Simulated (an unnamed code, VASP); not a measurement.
# NiBAsS2 (honeycomb BAs under 1T-NiS2, AA') in two plane-wave programs

One calculation is typed for both programs; each brings its own data sets. How far apart do they land? Of the first pair: The structure shown is the start of the unnamed-code relaxation below; VASP solves that cell, so the two are compared at the walk's first step.

Program: the unnamed code. Level of theory: plane waves, with VASP 6.6.1 beside it; PBE with D3(BJ). Results are calculated unless marked as measured.

## 1. The starting structure

The cell holds 5 atoms: 1 As, 1 B, 2 S and 1 Ni. Cell: a = 3.370 Å, b = 3.370 Å, c = 41.037 Å, α = 90.0°, β = 90.0°, γ = 120.0°. Vacuum lies along c.

## 2. The unnamed code: relaxation, PBE with D3(BJ)

The unnamed code runs on its default PAW (the set named soft_2) files.

The two programs are compared at the cell with which this relaxation starts, whose forces are those of its first step.

The input, input.yaml:

```yaml
crystal:
  lattice:
    - [3.37, 0.0, 0.0]
    - [-1.685, 2.9185056108, 0.0]
    - [0.0, 0.0, 41.0374127385]
  atoms:
    - { symbol: As, position: [0.6666666667, 0.3333333333, 0.4386241432] }
    - { symbol: B, position: [0.3333333333, 0.6666666667, 0.4386241432] }
    - { symbol: S, position: [0.6666666667, 0.3333333333, 0.511728167] }
    - { symbol: Ni, position: [0.3333333333, 0.6666666667, 0.5365520119] }
    - { symbol: S, position: [0.0, 0.0, 0.5613758568] }
  periodic: [true, true, false]
kpoints:
  mp_grid: { grid: [12, 12, 1] }
hamiltonian:
  xc: pbe
  dispersion: d3bj
scf:
  occupations: { method: fermi_dirac, width: 0.05 }
  convergence: { dr2_threshold: 1.0e-09 }
relax:
  f_tol: 0.004
  max_steps: 90
  cell: {}
output:
  write_potential: true
  write_density: true
  volumetric_format: npy
```

Run with:

```console
dft run input.yaml --threads 2 --pin off --max-ram 3072MiB --backend cpu --events-out ev --progress --plain --runs-dir out
```

Numbers of over 12 decimals in the logs are rounded to 6 here.

The log of the run:

```text
Warning: relax.cell: scf.convergence.dr2_threshold = 1e-9 eV is looser than the 2.21117830277e-10 eV advised for a relaxation that steers and ends on the stress (1e-10 eV for each atom of the cell: 5, times the square of relax.cell.stress_2d_tol = 0.05 N/m over 15.0 Å (the atoms' height at the walk's start and 5 Å past either face), 3.325e-2 GPa, over a crystal's default 0.05). What an SCF threshold leaves in a stress goes as its square root, and in the free energy as the threshold itself, and one threshold admits the most on a small cell: [figures from the program's tests cut] Set scf.convergence.dr2_threshold to 2.21117830277e-10 eV or tighter. [rest of the remark cut]
Engine: dft, x86_64-unknown-linux-gnu
Pseudopotentials: kind: paw
Pseudopotential: As, paw, valence charge 15, recommended cutoff 420 eV (normal), As.paw
Pseudopotential: B, paw, valence charge 3, recommended cutoff 420 eV (normal), B.paw
Pseudopotential: S, paw, valence charge 6, recommended cutoff 420 eV (normal), S.paw
Pseudopotential: Ni, paw, valence charge 18, recommended cutoff 420 eV (normal), Ni.paw
Functional definition: PBE
  parameter kappa = 0.804
  parameter beta = 0.066725
  exchange = pbe_x(kappa = kappa, mu = beta*pi^2/3)
  correlation = pbe_c(beta = beta)
Crystal: 5 atoms, lattice volume = 403.618 Å³
Basis set: ecut = 420 eV, 7973 PW (Γ), exchange–correlation on 48×48×576 points (8 copies of the dense FFT grid, shifted against one another)
Bands: 29, of which v1, the nominal top of the filled ones, is band 24 counted from 1 (23 counted from 0)
Symmetry: 6 space group operations
Space group: P3m1 (ITA 156), of the structure as read, at distance tolerance 7.4e-5 Å
k-points: 19 of 144 (time reversal used)
Non-local potential: As, projectors of the file, l = 0: 2, l = 1: 2, l = 2: 3, l = 3: 1
Non-local potential: B, projectors of the file, l = 0: 2, l = 1: 2, l = 2: 1
Non-local potential: S, projectors of the file, l = 0: 2, l = 1: 2, l = 2: 2
Non-local potential: Ni, projectors of the file, l = 0: 3, l = 1: 2, l = 2: 3, l = 3: 1
PAW form: soft (Blöchl's): semilocal exchange-correlation on the pseudo side does not see the compensation charge
PAW one-centre angular grid: As, 590 points (default); XC on 64 Gauss nodes
PAW one-centre angular grid: B, 110 points (default); XC on 64 Gauss nodes
PAW one-centre angular grid: S, 110 points (default); XC on 64 Gauss nodes
PAW one-centre angular grid: Ni, 590 points (default); XC on 64 Gauss nodes
Initial density: superposition of atomic densities (neutral atoms: chi_scale 0, normalization atom), corrected by the library's trained network
Initial wavefunctions: pseudopotential atomic-orbital guess
Functional: x = pbe(κ = 0.804, μ = 0.219515), c = pbe(β = 0.066725)
SCF iter   1: F=—  HF=-12656.853425 eV  |F-HF|=—  |Δ(HF+E_count)|=         —  Δρ=4.04e-3  dr2=2.50e-1  ethr=1.77e-3  ⟨swp⟩=15.2  Hψ=4102  notcnv=0
preconditioner: auto → LDOS  [insulator: Δε(μ)=0.311 eV  Ē_g=8.408 eV  σ=0.050 eV  W_gap=0.88  n_scr=24 (ndim 8)  ℏωp=10.1 eV  f_vac=0.780  D(μ)=0.12/eV (n_scr^D=2)  ε∞_Penn≈2.4  β→1.0]
SCF iter   2: F=—  HF=-12656.890632 eV  |F-HF|=—  |Δ(HF+E_count)|=   3.72e-2  Δρ=1.09e-2  dr2=7.88e-1  ethr=5.22e-4  ⟨swp⟩=4.7  Hψ=1184  notcnv=0  defer=1  recentre
SCF iter   3: F=—  HF=-12656.841655 eV  |F-HF|=—  |Δ(HF+E_count)|=   4.90e-2  Δρ=2.84e-3  dr2=5.06e-2  ethr=5.22e-4  ⟨swp⟩=3.8  Hψ=1157  notcnv=0
SCF iter   4: F=—  HF=-12656.838645 eV  |F-HF|=—  |Δ(HF+E_count)|=   3.01e-3  Δρ=2.70e-4  dr2=1.19e-3  ethr=1.05e-4  ⟨swp⟩=2.6  Hψ=825  notcnv=0
SCF iter   5: F=—  HF=-12656.838839 eV  |F-HF|=—  |Δ(HF+E_count)|=   1.94e-4  Δρ=2.33e-4  dr2=2.20e-4  ethr=2.47e-6  ⟨swp⟩=3.2  Hψ=1075  notcnv=0
SCF iter   6: F=—  HF=-12656.838834 eV  |F-HF|=—  |Δ(HF+E_count)|=   4.86e-6  Δρ=4.28e-5  dr2=7.80e-6  ethr=4.59e-7  ⟨swp⟩=2.5  Hψ=979  notcnv=0
SCF iter   7: F=—  HF=-12656.838735 eV  |F-HF|=—  |Δ(HF+E_count)|=   9.89e-5  Δρ=1.64e-5  dr2=1.28e-6  ethr=1.62e-8  ⟨swp⟩=3.3  Hψ=1236  notcnv=0
SCF iter   8: F=—  HF=-12656.838732 eV  |F-HF|=—  |Δ(HF+E_count)|=   2.39e-6  Δρ=3.12e-6  dr2=1.24e-7  ethr=2.66e-9  ⟨swp⟩=3.4  Hψ=1101  notcnv=0
SCF iter   9: F=—  HF=-12656.838733 eV  |F-HF|=—  |Δ(HF+E_count)|=   6.89e-8  Δρ=1.72e-6  dr2=1.73e-8  ethr=2.59e-10  ⟨swp⟩=3.0  Hψ=1106  notcnv=0
[...]
SCF iter   8: F=—  HF=-12657.101018 eV  |F-HF|=—  |Δ(HF+E_count)|=   4.74e-9  Δρ=7.12e-7  dr2=2.34e-9  ethr=3.17e-11  ⟨swp⟩=2.7  Hψ=912  notcnv=0
SCF iter   9: F=-12657.101018 eV  HF=-12657.101018 eV  |F-HF|=4.09e-10  |Δ(HF+E_count)|=   1.71e-9  Δρ=1.37e-7  dr2=8.77e-11  ethr=2.08e-12  ⟨swp⟩=10.7  Hψ=3993  notcnv=0
SCF 6 converged in 9 iterations: F = -12657.101018 eV  dr2 = 8.77e-11
relax step   6: F+E_penalty+E_count = -12657.10101772 eV  Δ(F+E_penalty+E_count) = -1.573e-5 eV  max|allowed force component| = 1.295e-3 eV/Å  Δτ_max = 0.0035 Å  P = +0.005 N/m  Ω = 399.329 Å³  energy of the carried Pulay correction = +2.713e-4 eV  fix = [c, alpha, beta]  reactions: c +0.000 N/m  (9 SCF iters, accepted)
Initial wavefunctions: pseudopotential atomic-orbital guess (no wavefunctions were taken with the density)
iter 1 solved again at ethr=5.05e-7 eV; its pass at ethr=3.10e-3 eV (dr2=2.42e-4 eV) is discarded
SCF iter   1: F=—  HF=-12657.100840 eV  |F-HF|=—  |Δ(HF+E_count)|=         —  Δρ=6.08e-6  dr2=2.46e-8  ethr=5.05e-7  ⟨swp⟩=5.4  Hψ=6214  notcnv=0
eigensolver tolerance schedule: the retry pair's looser diagonalisation over-reported the residual by 9844.95 of it (diagonalisation noise at an unbounded share of the residual, at the tolerance the schedule requests for it); recorded, not acted on — ethr = c·dr2/N_el stays at c = 1.0e-1
preconditioner: auto → Resta (q_TF=auto, 1.917 Å⁻¹)  ε∞=2.5  [insulator: Δε(μ)=0.606 eV  Ē_g=8.221 eV  σ=0.050 eV  W_gap=0.99  n_scr=24 (ndim 8)  ℏωp=10.2 eV  f_vac=0.767  D(μ)=0.01/eV (n_scr^D=0)  ε∞_Penn≈2.5  vacuum switching on, ρ_ref=4.9e-3 e/Å³]
SCF iter   2: F=—  HF=-12657.100763 eV  |F-HF|=—  |Δ(HF+E_count)|=   7.76e-5  Δρ=6.53e-6  dr2=9.84e-8  ethr=5.13e-11  ⟨swp⟩=6.1  Hψ=2240  notcnv=0
SCF iter   3: F=—  HF=-12657.100763 eV  |F-HF|=—  |Δ(HF+E_count)|=   6.64e-8  Δρ=1.35e-5  dr2=6.15e-7  ethr=5.13e-11  ⟨swp⟩=2.5  Hψ=1054  notcnv=0  recentre
SCF iter   4: F=—  HF=-12657.100763 eV  |F-HF|=—  |Δ(HF+E_count)|=   4.77e-8  Δρ=1.74e-6  dr2=9.78e-9  ethr=5.13e-11  ⟨swp⟩=3.0  Hψ=1178  notcnv=0
SCF iter   5: F=—  HF=-12657.100763 eV  |F-HF|=—  |Δ(HF+E_count)|=   3.13e-9  Δρ=8.13e-7  dr2=9.52e-9  ethr=2.04e-11  ⟨swp⟩=2.3  Hψ=762  notcnv=0
SCF iter   6: F=-12657.100763 eV  HF=-12657.100763 eV  |F-HF|=2.86e-10  |Δ(HF+E_count)|=  1.80e-10  Δρ=4.15e-7  dr2=2.03e-10  ethr=2.08e-12  ⟨swp⟩=14.4  Hψ=4719  notcnv=0
SCF 7 converged in 6 iterations: F = -12657.100763 eV  dr2 = 2.03e-10
relax step   7: F+E_penalty+E_count = -12657.10076260 eV  Δ(F+E_penalty+E_count) = +2.551e-4 eV  max|allowed force component| = 1.340e-3 eV/Å  Δτ_max = 0.0000 Å  P = +0.000 N/m  Ω = 399.329 Å³  fix = [c, alpha, beta]  reactions: c +0.000 N/m  stress off target by 3.33e-4 N/m on what of the cell is left free  SCF on the basis re-selected at this cell (its energy is not comparable with the rows above)  (6 SCF iters)
basis re-selected at this cell: Δ(F+E_penalty+E_count) = +2.551e-4 eV, ΔP = -0.005 N/m vs the last step (what re-selecting the basis moved, of the pressure what is left beyond the Pulay correction that the steps carried, after the strain that the cell walked since its last selection, with what the two solves' SCF thresholds leave and, on support functions, any second-order correction that the steps lacked; it is no m [...]
WARN: The output density's exchange-correlation potential varies sharply where the density is thin. Do not read a vacuum level from v_tot or v_xc, or from such a field of the output density. On a cell that repeats whose density bears no net charge and no dipole along the vacuum's axis use v_es (v_loc + v_h of the components); under efield.dipole_correction with no amplitude use v_es + v_field, which holds any externa [...]
SCF converged after 6 iterations
Free energy (F): -12657.100763 eV
Harris-Foulkes:  -12657.100763 eV  (|F-HF|=2.86e-10)
Internal energy: -12657.100618 eV  (E = F + TS)
E sigma→0 (E₀):  -12657.100690 eV
Entropy (-TS):   -0.000145 eV (-0.029 meV/atom)
Fermi energy:    -5.146602 eV
--- Per-component energies (eV) ---
  E_band       = -1363.029347
  E_kinetic    = 644.449081
  E_local      = -172338.017205  (includes V_loc(G=0)·N_el)
  E_nonlocal   = 30.609728
  E_hartree    = 85499.920558
  E_xc         = -388.941927
  E_vxc        = -399.808861  (∫ρ·V_xc dr)
  E_paw        = -4741.188487  (= ΣΔE_a)
  E_vpaw       = -300.102945  (= ΣTr[D̂ρ^β])
  E_aug_tail   = 0.000505  (compensation charges beyond the density's cutoff)
  E_ewald      = 78637.307713
  E_disp       = -1.240583  (pairwise vdW)
  E_smearing   = -0.000145  (= −TS)
  E_closure    = 0.000000  (closes the sum)
  Σ components = -12657.100763   (vs F -12657.100763, Δ=0.00e0)
--- Forces (eV/Å), atoms counted from 1 ---
  atom   1  As     0.00000000    -0.00000000     0.00079404
  atom   2  B     -0.00000000     0.00000000     0.00083969
  atom   3  S     -0.00000000    -0.00000000    -0.00134029
  atom   4  Ni    -0.00000000     0.00000000    -0.00047263
  atom   5  S     -0.00000000     0.00000000     0.00017820
  max |Σ_I F_I| component: 9.92e-7 eV/Å
--- 2D stress c σ (N/m, compression-positive) ---
        0.000333      -0.000000      -0.000000
       -0.000000       0.000333      -0.000000
       -0.000000      -0.000000       0.000000
  P = ½ c Tr σ = 0.0003 N/m
--- Band table (eV; the first three rows and the last of 19) ---
  k-point 0: bands = [... 20 lower, -6.6790, -6.0528, -5.5163, -5.5163, -3.6105, -3.6105, -1.3417, -1.1428, ... 1 higher]
  k-point 1: bands = [... 20 lower, -6.7967, -5.9450, -5.7573, -5.5956, -3.9656, -3.6637, -1.2468, -1.0289, ... 1 higher]
  k-point 2: bands = [... 20 lower, -7.1312, -6.1792, -5.8499, -5.6739, -4.6434, -3.7524, -1.5839, -0.6865, ... 1 higher]
  k-point 18: bands = [... 20 lower, -7.6186, -6.9938, -6.8334, -5.4093, -4.6230, -4.6157, -4.2304, 0.8130, ... 1 higher]
  the weakly bound empty levels are not read free of the cell's end (no_gap_told)
--- Relaxed structure (6 steps of the walk, 6 accepted, 1 SCFs on fresh bases) ---
  F+E_penalty+E_count = -12657.10076260 eV   max|allowed force component| = 1.340e-3 eV/Å   (the final SCF, on the basis selected at the relaxed cell)
  cell:  # Å, volume = 399.3292 Å³
    - [3.352048, 0, 0]
    - [-1.676024, 2.902959, 0]
    - [0, 0, 41.0374127385]
  atoms:
    - { symbol: As, position: [0.666667, 0.333333, 0.434192] }
    - { symbol: B, position: [0.333333, 0.666667, 0.431800] }
    - { symbol: S, position: [0.666667, 0.333333, 0.511998] }
    - { symbol: Ni, position: [0.333333, 0.666667, 0.540249] }
    - { symbol: S, position: [0, 0, 0.568665] }
```

Elapsed: 3.1 min, on 2 threads of AMD EPYC (Zen 3), shared host; peak memory 0.71 GiB.

## 3. VASP: single point, PBE with D3(BJ), start cell, pair 1

The same cell, functional, mesh and smearing now go to VASP, with its own data sets.

Lines of VASP's logs that name or quote its potential files are left out.

The input, INCAR:

```
SYSTEM = NiBAsS2
PREC = Accurate
ENCUT = 520
EDIFF = 1E-06
NELM = 120
ISMEAR = -1
SIGMA = 0.05
LREAL = .FALSE.
ALGO = Normal
GGA = PE
IVDW = 12
NBANDS = 21
LASPH = .TRUE.
LORBIT = 11
LWAVE = .FALSE.
LCHARG = .FALSE.
ISIF = 2
LDIPOL = .TRUE.
IDIPOL = 3
DIPOL = 0.5 0.5 0.497
LVHAR = .TRUE.
GGA_COMPAT = .FALSE.
EFERMI = MIDGAP
NELMDL = -8
KPAR = 2
```

The input, POSCAR:

```
NiBAsS2
1.0
    3.3700000000      0.0000000000      0.0000000000
   -1.6850000000      2.9185060000      0.0000000000
    0.0000000000      0.0000000000     41.0374130000
As B S Ni
1 1 2 1
Direct
    0.6666666096      0.3333332191      0.4386241404
    0.3333332191      0.6666664382      0.4386241404
    0.6666666096      0.3333332191      0.5117281638
    0.0000000000      0.0000000000      0.5613758596
    0.3333332191      0.6666664382      0.5365519995
```

The input, KPOINTS:

```
Automatic mesh
0
Gamma
12 12 1
0 0 0
```

The projector-augmented-wave data sets are As, B, S and Ni (PBE family, release 64).

Run with:

```console
mpirun -np 2 vasp_std
```

The log of the run:

```text
[banner, memory and clock lines left out]
running    2 mpi-ranks, on    1 nodes
 distrk:  each k-point on    1 cores,    2 groups
 distr:  one band on    1 cores,    1 groups

 POSCAR found type information on POSCAR AsB S Ni
 POSCAR found :  4 types and       5 ions
 LDA part: xc-table for (Slater+PW92), standard interpolation
 POSCAR, INCAR and KPOINTS ok, starting setup
 FFT: planning ... GRIDC
 FFT: planning ... GRID_SOFT
 FFT: planning ... GRID
 WAVECAR not read
 entering main loop
       N       E                     dE             d eps       ncg     rms          rms(c)
DAV:   1     0.231691559194E+03    0.23169E+03   -0.97849E+03   806   0.103E+03
DAV:   2     0.565804615435E+01   -0.22603E+03   -0.21695E+03  1199   0.227E+02
DAV:   3    -0.272106315865E+02   -0.32869E+02   -0.32259E+02   981   0.965E+01
DAV:   4    -0.284714166990E+02   -0.12608E+01   -0.12531E+01  1066   0.225E+01
DAV:   5    -0.285034867656E+02   -0.32070E-01   -0.32052E-01  1163   0.341E+00
DAV:   6    -0.285043052541E+02   -0.81849E-03   -0.81798E-03  1122   0.482E-01
DAV:   7    -0.285043320464E+02   -0.26792E-04   -0.26790E-04  1213   0.852E-02
DAV:   8    -0.285043336514E+02   -0.16050E-05   -0.16050E-05  1002   0.152E-02    0.223E+01
DAV:   9    -0.381567060839E+02   -0.96524E+01   -0.12939E+02  1040   0.187E+02    0.442E+01
DAV:  10    -0.303221305113E+02    0.78346E+01   -0.10790E+01  1080   0.640E+01    0.252E+01
DAV:  11    -0.249208836034E+02    0.54012E+01   -0.24246E+01  1111   0.108E+02    0.791E+00
DAV:  12    -0.247673075585E+02    0.15358E+00   -0.53367E+00  1189   0.204E+01    0.315E+00
DAV:  13    -0.246696790737E+02    0.97628E-01   -0.81996E-01  1158   0.116E+01    0.148E+00
DAV:  14    -0.246769307840E+02   -0.72517E-02   -0.10550E-01  1003   0.293E+00    0.101E+00
[...]
DAV:  24    -0.246734798442E+02   -0.39179E-04   -0.56303E-06   918   0.233E-02    0.453E-03
DAV:  25    -0.246734965178E+02   -0.16674E-04   -0.80329E-07   708   0.595E-03    0.364E-03
DAV:  26    -0.246735080012E+02   -0.11483E-04   -0.52250E-07   659   0.412E-03    0.153E-03
DAV:  27    -0.246735195296E+02   -0.11528E-04   -0.26795E-07   604   0.516E-03    0.819E-04
DAV:  28    -0.246735272430E+02   -0.77134E-05   -0.41491E-07   633   0.264E-03    0.143E-03
DAV:  29    -0.246735283657E+02   -0.11228E-05   -0.32866E-08   639   0.136E-03    0.103E-03
DAV:  30    -0.246735313190E+02   -0.29532E-05   -0.88650E-08   539   0.211E-03    0.597E-04
DAV:  31    -0.246735318742E+02   -0.55527E-06   -0.33212E-08   584   0.120E-03
   1 F= -.25973711E+02 E0= -.25973359E+02  d E =-.703230E-03
```

(Continued in part 2 of 2.)

[Lines on the potential files, build, host, timing and source positions are cut from VASP's logs without a mark.]

[Logs are printed without paths, hosts, clocks, repeated set-up lines and the standing remarks that a program may print on its own settings, such as how far it seeks lower states.]

[Hosts, paths, dates, database ids (printed as entryN), source tags and the programs' standing remarks are cut or masked in the printed files.]

[VASP runs that did not converge can be left out without a line of their own.]
